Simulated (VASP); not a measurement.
Setup of a PBE GGA run with VASP's PBE PAW potentials (set 64) and plane waves.

Input for VASP

INCAR:
```
# general
SYSTEM = LiCl
PREC   = Accurate
ENCUT  = 520
LREAL  = .FALSE.
LASPH  = .TRUE.

# electronic loop
EDIFF  = 1E-6
NELM   = 100
ALGO   = Normal

# smearing
ISMEAR = 0
SIGMA  = 0.05

# functional
GGA    = PE

# output
LWAVE  = .TRUE.
LCHARG = .FALSE.
```

KPOINTS:
```
Automatic mesh
0
Gamma
6 6 6
0 0 0
```

File POSCAR:
```
LiCl
1
    0.0000000000     2.5700000000     2.5700000000
    2.5700000000     0.0000000000     2.5700000000
    2.5700000000     2.5700000000     0.0000000000
Li Cl
1 1
Direct
  0.0000000000   0.0000000000   0.0000000000
  0.5000000000   0.5000000000   0.5000000000
```

POTCAR, in this order: Li_sv Cl (PBE.64 set). Program: vasp_std.

Question: What will the output report for the number of irreducible k-points (NKPTS), largest plane-wave count, number of space-group operations, FFT grid (NGX, NGY, NGZ)?

Answer: 
```
Quantity                                      Result
--------------------------------------  ------------
number of irreducible k-points (NKPTS)            16
largest plane-wave count                         941
number of space-group operations                  48
FFT grid (NGX, NGY, NGZ)                28 × 28 × 28
```

The compound is LiCl in the rock salt structure. The cell was not relaxed at this level.
